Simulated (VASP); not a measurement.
SnTe (relaxed from the zinc blende structure, space group F-43m) is relaxed at rising pressure, each step from the one before. Symmetry mostly holds the structure type, and other phases were not tried. The mesh follows the cell, and a change of mesh leaves a small step in the series.

Here is the system:

```cif
data_Sn4Te4
_chemical_formula_sum 'Sn4 Te4'
_space_group_name_H-M_alt 'F-43m'
_space_group_IT_number 216
_space_group_name_Hall 'F -4 2 3'
_cell_length_a 7.08738
_cell_length_b 7.08738
_cell_length_c 7.08738
_cell_angle_alpha 90.000
_cell_angle_beta 90.000
_cell_angle_gamma 90.000
loop_
_atom_site_label
_atom_site_type_symbol
_atom_site_symmetry_multiplicity
_atom_site_Wyckoff_symbol
_atom_site_fract_x
_atom_site_fract_y
_atom_site_fract_z
_atom_site_occupancy
Sn1 Sn 4 a 0.00000 0.00000 0.00000 1
Te1 Te 4 d 0.75000 0.75000 0.75000 1
```
(The calculation used a cell of 2 atoms; values per cell refer to that cell.)

Method: PBEsol GGA, VASP's PBE PAW potentials (set 64) (plane waves; VASP). Settings: 500 eV cut-off, Γ-centred meshes as listed, Gaussian smearing of 0.050 eV at 0 GPa and first-order Methfessel–Paxton smearing of 0.1 eV at all higher pressures, potentials Sn_d Te.

| P (GPa) | V (Å³/atom) | H − H(0) (eV/atom) | space group | k-mesh |
|---|---|---|---|---|
| 0 | 44.50 | 0.000 | F-43m | 7×7×7 |
| 5 | 38.30 | 1.280 | F-43m | 9×9×9 |
| 10 | 34.72 | 2.415 | F-43m | 10×10×10 |
| 20 | 30.52 | 4.440 | F-43m | 10×10×10 |
| 30 | 27.80 | 6.255 | F-43m | 10×10×10 |
| 45 | 25.26 | 8.731 | F-43m | 11×11×11 |

Pressures at which the relaxation failed are left out.

The structure was generated: SnTe was put into the zinc blende type (F-43m), which need not be its known phase.
